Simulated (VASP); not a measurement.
## GW on SnSe2

Wanted: how far GW moves the Kohn-Sham levels of SnSe2. The cell is of the CdI2 type, one of the forms listed for this formula. The start is a cell from a database of measured crystal structures.

Method: PBE, spin-orbit coupling; plane waves and PAW (Sn_d_GW, Se_GW), in the first sound run; inputs show where later runs differ, in VASP 6.6.1.

**1. Set-up**

It takes space group P-3m1 (No. 164, trigonal). Conventional cell: a = 3.811 Å, b = 3.811 Å, c = 6.136 Å, α = 90.00°, β = 90.00°, γ = 120.00°. Sn has 6 Se at 2.68 Å nearest. Nearest to Se lie 3 Sn at 2.68 Å. Farther neighbours and most contacts between anions are not listed.

Coordinates:

```xyz
3
Lattice="3.8110 0.0000 0.0000 -1.9055 3.3004 0.0000 0.0000 0.0000 6.1360" Properties=species:S:1:pos:R:3 pbc="T T T"
Sn    0.0000    0.0000    0.0000
Se    0.0000    2.2003    1.5279
Se    1.9055    1.1001    4.6081
```

**2. Ground state**

The orbitals come from a self-consistent PBE run with a tight EDIFF and a narrow smearing. KPOINTS_OPT adds the bands along a path, which shows whether the mesh holds the band edges.

INCAR

```
SYSTEM = SnSe2
PREC = Accurate
ENCUT = 300
EDIFF = 1E-08
NELM = 100
ISMEAR = 0
SIGMA = 0.01
LREAL = .FALSE.
ALGO = Normal
GGA = PE
LNONCOLLINEAR = .TRUE.
MAGMOM = 0 0 0 0 0 0 0 0 0
NBANDS = 38
GGA_COMPAT = .FALSE.
LASPH = .TRUE.
LSORBIT = .TRUE.
LORBIT = 11
LWAVE = .TRUE.
LCHARG = .FALSE.
KPAR = 4
```

POSCAR

```
SnSe2
1.0
    3.8110000000      0.0000000000      0.0000000000
   -1.9055000000      3.3004228138      0.0000000000
    0.0000000000      0.0000000000      6.1360000000
Sn Se
1 2
Direct
    0.0000000000      0.0000000000      0.0000000000
    0.3333333333      0.6666666667      0.2490000000
    0.6666666667      0.3333333333      0.7510000000
```

KPOINTS

```
Automatic mesh
0
Gamma
3 3 4
0 0 0
```

KPOINTS_OPT

```
Line mode
12
Line-mode
Reciprocal
  0.00000000   0.00000000   0.00000000 GAMMA
  0.50000000   0.00000000   0.00000000 M

  0.50000000   0.00000000   0.00000000 M
  0.33333333   0.33333333   0.00000000 K

  0.33333333   0.33333333   0.00000000 K
  0.00000000   0.00000000   0.00000000 GAMMA

  0.00000000   0.00000000   0.00000000 GAMMA
  0.00000000   0.00000000   0.50000000 A

  0.00000000   0.00000000   0.50000000 A
  0.50000000   0.00000000   0.50000000 L

  0.50000000   0.00000000   0.50000000 L
  0.33333333   0.33333333   0.50000000 H

  0.33333333   0.33333333   0.50000000 H
  0.00000000   0.00000000   0.50000000 A

  0.50000000   0.00000000   0.50000000 L
  0.50000000   0.00000000   0.00000000 M

  0.33333333   0.33333333   0.00000000 K
  0.33333333   0.33333333   0.50000000 H
```

The projector-augmented-wave data sets are Sn_d_GW and Se_GW (PBE family, release 64).

The run is started by

```
mpirun -np 8 vasp_ncl
```

Output:

```text
[banner, memory and clock lines left out]
running    8 mpi-ranks, on    1 nodes
 distrk:  each k-point on    2 cores,    4 groups
 distr:  one band on    1 cores,    2 groups

 POSCAR found type information on POSCAR SnSe
 POSCAR found :  2 types and       3 ions
|                                                                             |
|           W    W    AA    RRRRR   N    N  II  N    N   GGGG   !!!           |
|           W    W   A  A   R    R  NN   N  II  NN   N  G    G  !!!           |
|           W    W  A    A  R    R  N N  N  II  N N  N  G       !!!           |
|           W WW W  AAAAAA  RRRRR   N  N N  II  N  N N  G  GGG   !            |
|           WW  WW  A    A  R   R   N   NN  II  N   NN  G    G                |
|           W    W  A    A  R    R  N    N  II  N    N   GGGG   !!!           |
|                                                                             |
|     For optimal performance we recommend to set                             |
|       NCORE = 2 up to number-of-cores-per-socket                            |
|     NCORE specifies how many cores store one orbital (NPAR=cpu/NCORE).      |
|     This setting can greatly improve the performance of VASP for DFT.       |
|     The default, NCORE=1 might be grossly inefficient on modern             |
|     multi-core architectures or massively parallel machines. Do your        |
|     Unfortunately you need to use the default for GW and RPA                |
|     calculations (for HF NCORE is supported but not extensively tested      |
|     yet).                                                                   |
|                                                                             |

 LDA part: xc-table for (Slater+PW92), standard interpolation
 POSCAR, INCAR and KPOINTS ok, starting setup
 FFT: planning ... GRIDC
 FFT: planning ... GRID_SOFT
 FFT: planning ... GRID
 WAVECAR not read
 entering main loop
       N       E                     dE             d eps       ncg     rms          rms(c)
DAV:   1     0.188725589339E+03    0.18873E+03   -0.76773E+03  1296   0.366E+03
DAV:   2     0.873887872049E+01   -0.17999E+03   -0.17051E+03  1520   0.866E+02
DAV:   3    -0.110246946280E+02   -0.19764E+02   -0.19513E+02  1400   0.137E+02
DAV:   4    -0.117436721387E+02   -0.71898E+00   -0.71688E+00  1232   0.270E+01
DAV:   5    -0.117832470312E+02   -0.39575E-01   -0.39557E-01  1330   0.101E+01    0.771E+00
DAV:   6    -0.114775516761E+02    0.30570E+00   -0.38105E-01  1392   0.229E+01    0.468E+00
DAV:   7    -0.114512198504E+02    0.26332E-01   -0.22887E-01  1228   0.587E+00    0.155E+00
DAV:   8    -0.114520946329E+02   -0.87478E-03   -0.20211E-02  1272   0.451E+00    0.196E-01
DAV:   9    -0.114518700119E+02    0.22462E-03   -0.32716E-03  1140   0.124E+00    0.124E-01
DAV:  10    -0.114519134512E+02   -0.43439E-04   -0.29165E-04  1272   0.298E-01    0.294E-02
DAV:  11    -0.114519692292E+02   -0.55778E-04   -0.49945E-05  1164   0.659E-02    0.136E-02
DAV:  12    -0.114519818626E+02   -0.12633E-04   -0.12145E-05  1132   0.314E-02    0.286E-03
DAV:  13    -0.114519834011E+02   -0.15385E-05   -0.16737E-06  1092   0.100E-02    0.171E-03
DAV:  14    -0.114519835434E+02   -0.14223E-06   -0.15539E-07   996   0.417E-03    0.742E-04
DAV:  15    -0.114519835239E+02    0.19494E-07   -0.66358E-08   988   0.304E-03    0.192E-04
DAV:  16    -0.114519835278E+02   -0.38776E-08   -0.34542E-09   692   0.106E-03
   1 F= -.11451984E+02 E0= -.11451984E+02  d E =-.140427E-43  mag=     0.0000     0.0000     0.0000
 Start KPOINTS_OPT (optional k-point list driver)
k-point batch [1-10\108]
       N       E                     dE             ncg
DAV:   1     0.206284222569E+02   -0.19255E+04     1280
DAV:   2    -0.178551591740E+04   -0.18061E+04     1520
DAV:   3    -0.200617636760E+04   -0.22066E+03     1368
DAV:   4    -0.201579744622E+04   -0.96211E+01     1296
DAV:   5    -0.201622677099E+04   -0.42932E+00     1312
DAV:   6    -0.201625851751E+04   -0.31747E-01     1316
DAV:   7    -0.201625969482E+04   -0.11773E-02     1208
DAV:   8    -0.201625979531E+04   -0.10049E-03     1308
DAV:   9    -0.201625979664E+04   -0.13234E-05     1160
DAV:  10    -0.201625979673E+04   -0.89506E-07     1068
DAV:  11    -0.201625979673E+04   -0.12597E-08      784
[...]
k-point batch [101-108\108]
       N       E                     dE             ncg
DAV:   1     0.124667338741E+04   -0.56159E+04     1024
DAV:   2    -0.176726264929E+03   -0.14234E+04     1216
DAV:   3    -0.335472874785E+03   -0.15875E+03     1060
DAV:   4    -0.341186208856E+03   -0.57133E+01     1024
DAV:   5    -0.341473525610E+03   -0.28732E+00     1024
DAV:   6    -0.341492259815E+03   -0.18734E-01     1048
DAV:   7    -0.341493153832E+03   -0.89402E-03      968
DAV:   8    -0.341493261603E+03   -0.10777E-03     1072
DAV:   9    -0.341493269471E+03   -0.78678E-05      920
DAV:  10    -0.341493270487E+03   -0.10159E-05      968
DAV:  11    -0.341493270632E+03   -0.14550E-06      676
DAV:  12    -0.341493270654E+03   -0.22274E-07      600
DAV:  13    -0.341493270658E+03   -0.31620E-08      540
 writing wavefunctions
```

The job ended after 58 s (8 MPI ranks of AMD EPYC 7R43, shared host; peak memory 1.7 GiB; 7.1 min of CPU time).

Lines that name or quote the potential files are left out of all logs, and their timing lines are given in words.

OUTCAR, selected parts (step 2):

```text
ion  position               nearest neighbor table
   1  0.000  0.000  0.000-   2 2.68   3 2.68   2 2.68   3 2.68   3 2.68   2 2.68
   2  0.333  0.667  0.249-   1 2.68   1 2.68   1 2.68
   3  0.667  0.333  0.751-   1 2.68   1 2.68   1 2.68

  LATTYP: Found a hexagonal cell.
 ALAT       =     3.8110000000
 C/A-ratio  =     1.6100760955

 Subroutine GETGRP returns: Found 12 space group operations
 (whereof 12 operations were pure point group operations)

The static configuration has the point symmetry D_3d.

 Found     10 irreducible k-points:

   k-points           NKPTS =     10   k-points in BZ     NKDIM =     10   number of bands    NBANDS=     38

   dimension x,y,z NGX =    24 NGY =   24 NGZ =   36
   dimension x,y,z NGXF=    48 NGYF=   48 NGZF=   72

   ENCUT  =  300.0 eV  22.05 Ry    4.70 a.u.   5.38  5.38  8.67*2*pi/ulx,y,z

   NELECT =      26.0000    total number of electrons

 k-points in reciprocal lattice and weights: Automatic mesh
   0.00000000  0.00000000  0.00000000       0.028
   0.33333333  0.00000000  0.00000000       0.167
   0.33333333  0.33333333  0.00000000       0.056
   0.00000000  0.00000000  0.25000000       0.056
   0.33333333  0.00000000  0.25000000       0.167
   0.00000000  0.33333333  0.25000000       0.167
   0.33333333  0.33333333  0.25000000       0.111
   0.00000000  0.00000000  0.50000000       0.028
   0.33333333  0.00000000  0.50000000       0.167
   0.33333333  0.33333333  0.50000000       0.056

 average (electrostatic) potential at core
       1 -77.1945       2 -54.0399       3 -54.0399

 E-fermi :   3.5423

 k-point     1 :       0.0000    0.0000    0.0000
  band No.  band energies     occupation
    ...
     22       2.8673      1.00000
     23       3.1348      1.00000
     24       3.1348      1.00000
     25       3.4463      1.00000
     26       3.4463      1.00000
     27       4.4659      0.00000
     28       4.4659      0.00000
     29       6.2687      0.00000
     30       6.2687      0.00000
     31       7.7919      0.00000
    ...

 k-point     2 :       0.3333    0.0000    0.0000
  band No.  band energies     occupation
    ...
     22       1.0401      1.00000
     23       2.8009      1.00000
     24       2.8009      1.00000
     25       3.2191      1.00000
     26       3.2191      1.00000
     27       4.9042      0.00000
     28       4.9042      0.00000
     29       7.3272      0.00000
     30       7.3272      0.00000
     31       8.8764      0.00000
    ...

 k-point     3 :       0.3333    0.3333    0.0000
  band No.  band energies     occupation
    ...
     22       0.0226      1.00000
     23       1.8380      1.00000
     24       1.8380      1.00000
     25       1.8924      1.00000
     26       1.8924      1.00000
     27       4.8042      0.00000
     28       4.8042      0.00000
     29       9.9040      0.00000
     30       9.9040      0.00000
     31      10.1068      0.00000
    ...

  Total        3.6360861      3.6360861      2.2478525      0.0000000      0.0000000     -0.0000000
  in kB       75.4832968     75.4832968     46.6642746      0.0000000      0.0000000     -0.0000000
  external PRESSURE =      65.8769560 kB  Pullay stress =       0.0000000 kB

  energy-cutoff  :      300.00
  volume of cell :       77.18
      direct lattice vectors                 reciprocal lattice vectors
     3.811000000  0.000000000  0.000000000     0.262398321  0.151495741  0.000000000
    -1.905500000  3.300422814  0.000000000     0.000000000  0.302991482  0.000000000
     0.000000000  0.000000000  6.136000000     0.000000000  0.000000000  0.162972621

 POSITION                                       TOTAL-FORCE (eV/Angst)
 -----------------------------------------------------------------------------------
      0.00000      0.00000      0.00000         0.000000      0.000000     -0.000000
     -0.00000      2.20028      1.52786         0.000000      0.000000      0.644279
      1.90550      1.10014      4.60814        -0.000000      0.000000     -0.644279
 -----------------------------------------------------------------------------------
    total drift:                                0.000000      0.000000     -0.000000

  FREE ENERGIE OF THE ION-ELECTRON SYSTEM (eV)
  ---------------------------------------------------
  free  energy   TOTEN  =       -11.4519835278 eV

  energy  without entropy=      -11.4519835278  energy(sigma->0) =      -11.45198353

 Spin-Orbit-Coupling matrix elements
 Ion:    1  E_soc:     -0.1395543
 Ion:    2  E_soc:     -0.0530498
 Ion:    3  E_soc:     -0.0530498

 total charge
# of ion       s       p       d       f       tot
--------------------------------------------------
    1        0.998   1.007  10.201   0.041  12.247
    2        1.467   2.324   0.028   0.000   3.820
    3        1.467   2.324   0.028   0.000   3.820
--------------------------------------------------
tot          3.933   5.655  10.258   0.041  19.886

 magnetization (x)
# of ion       s       p       d       f       tot
--------------------------------------------------
    1        0.000   0.000   0.000   0.000   0.000
    2        0.000   0.000   0.000   0.000   0.000
    3        0.000   0.000   0.000   0.000   0.000
--------------------------------------------------
tot          0.000   0.000   0.000   0.000   0.000

 magnetization (y)
# of ion       s       p       d       f       tot
--------------------------------------------------
    1        0.000   0.000  -0.000   0.000  -0.000
    2        0.000   0.000  -0.000   0.000  -0.000
    3        0.000   0.000  -0.000   0.000   0.000
--------------------------------------------------
tot          0.000   0.000  -0.000   0.000   0.000

 magnetization (z)
# of ion       s       p       d       f       tot
--------------------------------------------------
    1        0.000   0.000   0.000   0.000   0.000
    2        0.000   0.000   0.000   0.000   0.000
    3        0.000   0.000   0.000   0.000   0.000
--------------------------------------------------
tot          0.000   0.000   0.000   0.000   0.000

[... 3 further parts left out ...]
```

LASPH is switched on together with spin-orbit coupling, so the change from the scalar run holds both.

This step gave:

```yaml
free_energy_toten: -11.45 eV
fermi_energy: 3.542 eV
pressure: 6.588 GPa
least_gap_on_mesh_and_path: 0.6784 eV
least_direct_gap_on_mesh_and_path: 1.020 eV
```

The spin moment in the PAW sphere vanishes on all atoms.

On-site spin-orbit energy by atom:

| atom | on-site spin-orbit energy (eV) |
| --- | --- |
| Sn1 | -0.140 |
| Se2 | -0.053 |
| Se3 | -0.053 |

The highest empty bands on the path are converged less tightly, to about 0.1 eV. The electronic bands at the labelled points (eV, zero at the valence-band top; v1 is the highest filled band, c1 the lowest empty one):

| point | v4 | v3 | v2 | v1 | c1 | c2 | c3 | c4 |
| --- | --- | --- | --- | --- | --- | --- | --- | --- |
| Γ | -0.34 | -0.34 | -0.02 | -0.02 | 1.00 | 1.00 | 2.80 | 2.80 |
| 0.55 of the way | -0.43 | -0.43 | -0.16 | -0.16 | 1.77 | 1.77 | 3.86 | 3.86 |
| M | -1.30 | -1.30 | -0.37 | -0.37 | 1.07 | 1.07 | 3.67 | 3.67 |
| 0.45 of the way | -1.36 | -1.36 | -1.18 | -1.18 | 1.45 | 1.45 | 4.92 | 4.92 |
| K | -1.63 | -1.63 | -1.58 | -1.58 | 1.33 | 1.33 | 6.43 | 6.43 |
| 0.45 of the way | -1.49 | -1.49 | -0.30 | -0.30 | 2.03 | 2.03 | 4.94 | 4.94 |
| Γ | -0.34 | -0.34 | -0.02 | -0.02 | 1.00 | 1.00 | 2.80 | 2.80 |
| 0.45 of the way | -0.53 | -0.53 | -0.26 | -0.26 | 1.77 | 1.77 | 2.80 | 2.80 |
| A | -0.45 | -0.45 | -0.18 | -0.18 | 2.36 | 2.36 | 2.76 | 2.76 |
| 0.45 of the way | -1.52 | -1.52 | -0.44 | -0.44 | 1.76 | 1.76 | 4.32 | 4.32 |
| L | -1.00 | -1.00 | -0.71 | -0.71 | 0.79 | 0.79 | 4.15 | 4.15 |
| 0.45 of the way | -0.73 | -0.73 | -0.50 | -0.50 | 1.57 | 1.57 | 4.53 | 4.53 |
| H | -0.49 | -0.49 | -0.40 | -0.40 | 2.46 | 2.46 | 4.53 | 4.53 |
| 0.55 of the way | -1.06 | -1.06 | -0.81 | -0.81 | 2.16 | 2.16 | 4.33 | 4.33 |
| A | -0.45 | -0.45 | -0.18 | -0.18 | 2.36 | 2.36 | 2.76 | 2.76 |
| jump to L | -1.00 | -1.00 | -0.71 | -0.71 | 0.79 | 0.79 | 4.15 | 4.15 |
| 0.45 of the way | -0.91 | -0.91 | -0.55 | -0.55 | 0.70 | 0.70 | 3.92 | 3.92 |
| M | -1.30 | -1.30 | -0.37 | -0.37 | 1.07 | 1.07 | 3.67 | 3.67 |
| jump to K | -1.63 | -1.63 | -1.58 | -1.58 | 1.33 | 1.33 | 6.43 | 6.43 |
| 0.45 of the way | -1.14 | -1.14 | -1.07 | -1.07 | 1.78 | 1.78 | 5.54 | 5.54 |
| H | -0.49 | -0.49 | -0.40 | -0.40 | 2.46 | 2.46 | 4.53 | 4.53 |

Of the projections kept (Sn, Se), the largest for each band there; the rest of the weight can lie on other orbitals:

| point | v4 | v3 | v2 | v1 | c1 | c2 | c3 | c4 |
| --- | --- | --- | --- | --- | --- | --- | --- | --- |
| Γ | Se 0.90 | Se 0.90 | Se 0.87 | Se 0.87 | Se 0.52 | Se 0.52 | Sn 0.60 | Sn 0.60 |
| M | Se 0.86 | Se 0.86 | Se 0.90 | Se 0.90 | Se 0.53 | Se 0.53 | Sn 0.58 | Sn 0.58 |
| K | Se 0.91 | Se 0.91 | Se 0.91 | Se 0.91 | Se 0.53 | Se 0.53 | Se 0.56 | Se 0.56 |
| Γ | Se 0.90 | Se 0.90 | Se 0.87 | Se 0.87 | Se 0.52 | Se 0.52 | Sn 0.60 | Sn 0.60 |
| A | Se 0.90 | Se 0.90 | Se 0.89 | Se 0.89 | Se 0.54 | Se 0.54 | Sn 0.65 | Sn 0.65 |
| L | Se 0.88 | Se 0.88 | Se 0.90 | Se 0.90 | Se 0.53 | Se 0.53 | Se 0.64 | Se 0.64 |

The cell has a gap of 0.678 eV on mesh and path and a pressure of +6.6 GPa, which holds the misfit of the given cell and coordinates with this functional, and any error of cutoff, mesh and data sets. Forces of up to 0.64 eV/Å remain in these settings.

(Continued in part 2 of 3.)

[Lines on the potential files, build, host, timing and source positions are cut from VASP's logs without a mark.]

[Logs are printed without paths, hosts, clocks, repeated set-up lines and the standing remarks that a program may print on its own settings, such as how far it seeks lower states.]

[Hosts, paths, dates, database ids (printed as entryN), source tags and the programs' standing remarks are cut or masked in the printed files.]

[Pressures printed for these runs are not shown converged in the cutoff: they can be off by several GPa and have the wrong sign.]

[In band tables of VASP the shares of atoms and orbitals are scaled to a sum of 1 inside the atoms' spheres.]
